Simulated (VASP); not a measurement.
SnS (space group Fm-3m): computed properties

The numbers are results of PBEsol GGA, VASP's PBE PAW potentials (set 64) (plane waves; VASP), not measurements.

| Quantity | Result |
|---|---|
| space group | Fm-3m (225) |
| cell | a = 5.7424 Å, b = 5.7424 Å, c = 5.7424 Å, α = 90.00°, β = 90.00°, γ = 90.00° |
| volume per atom | 23.67 Å³/atom |
| band gap without spin-orbit coupling | none resolved (0.02 eV at the nearest sampled point; the bands cross near it, on L-W) |
| Hill bulk modulus | 62.3 GPa |
| Hill shear modulus | 33.2 GPa |
| Poisson's ratio | 0.274 |
| band gap with spin-orbit coupling | 0.18 eV |
| density | 5.29 g/cm³ |
| C11 | 153 GPa |
| C12 | 16.7 GPa |
| C44 | 19.5 GPa |

```cif
data_S4Sn4
_chemical_formula_sum 'Sn4 S4'
_space_group_name_H-M_alt 'Fm-3m'
_space_group_IT_number 225
_space_group_name_Hall '-F 4 2 3'
_cell_length_a 5.74237
_cell_length_b 5.74237
_cell_length_c 5.74237
_cell_angle_alpha 90.000
_cell_angle_beta 90.000
_cell_angle_gamma 90.000
loop_
_atom_site_label
_atom_site_type_symbol
_atom_site_symmetry_multiplicity
_atom_site_Wyckoff_symbol
_atom_site_fract_x
_atom_site_fract_y
_atom_site_fract_z
_atom_site_occupancy
Sn1 Sn 4 b 0.50000 0.50000 0.50000 1
S1 S 4 a 0.00000 0.00000 0.00000 1
```
(The calculation used a cell of 2 atoms; values per cell refer to that cell.)

Unless said otherwise, spin-orbit coupling is left out, though it shifts the bands of the heavy elements here.

The structure comes from a computed database's SnS entry (Fm-3m); how it stands against other phases isn't given here. It was relaxed first. Symmetry was kept, so distortions that lower it aren't found.
